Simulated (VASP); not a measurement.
A convergence study with VASP on HfC (rock salt): one setting is varied, all else stays as given below, so the limit is that of these other settings. The cell's lengths are 1 % over those of the tabulated start and one atom is moved, so it is off equilibrium.

```yaml
crystal:
  lattice:
    - [0.00000, 2.34320, 2.34320]
    - [2.34320, 0.00000, 2.34320]
    - [2.34320, 2.34320, 0.00000]
  atoms:
    - { symbol: Hf, position: [0.00000, 0.00000, 0.00000] }
    - { symbol: C, position: [0.48707, 0.51293, 0.51293] }
```

Level of theory: PBE GGA, VASP's PBE PAW potentials (set 64) (plane waves; VASP 6.6.1). The tightest run used: 1000 eV cut-off, 15×15×15 Γ-centred mesh, first-order Methfessel-Paxton smearing of 0.10 eV, potentials Hf_pv C.

The reference is ENCUT = 1000, which took about 2 core-minutes. Costs are core time on shared hosts, one run each; read them as rough ratios.

Problem. Of the settings ENCUT = 250; ENCUT = 300; ENCUT = 350; ENCUT = 400; ENCUT = 450; ENCUT = 500; ENCUT = 550; ENCUT = 600; ENCUT = 650; ENCUT = 700; ENCUT = 750; ENCUT = 800; ENCUT = 850; ENCUT = 1000, which is the lowest that keeps the difference from the reference in the stress, largest component (GPa) within 0.5 from there on, and what does it cost?

Solution. ENCUT = 450; its cost over the reference is about 1/3.
```csv
setting,"difference in the stress, largest component (GPa)",cost over the reference
ENCUT = 250,13.31,about 1/7
ENCUT = 300,6.51,about 1/5
ENCUT = 350,2.77,about 1/5
ENCUT = 400,0.88,about 1/3
ENCUT = 450,0.19,about 1/3
ENCUT = 500,0.00,about 1/3
ENCUT = 550,0.02,about 1/2
ENCUT = 600,0.08,about 1/2
ENCUT = 650,0.11,about 1/2
ENCUT = 700,0.11,within a factor of 2
ENCUT = 750,0.08,within a factor of 2
ENCUT = 800,0.05,within a factor of 2
ENCUT = 850,0.03,within a factor of 2
ENCUT = 1000,0.00,reference
```

Left out are rungs that failed or repeat a setting and relaxations that didn't move; long series are thinned to 24 rows.

The compound is HfC in the rock salt structure. The cell was not relaxed at this level, it is distorted from the ideal structure.
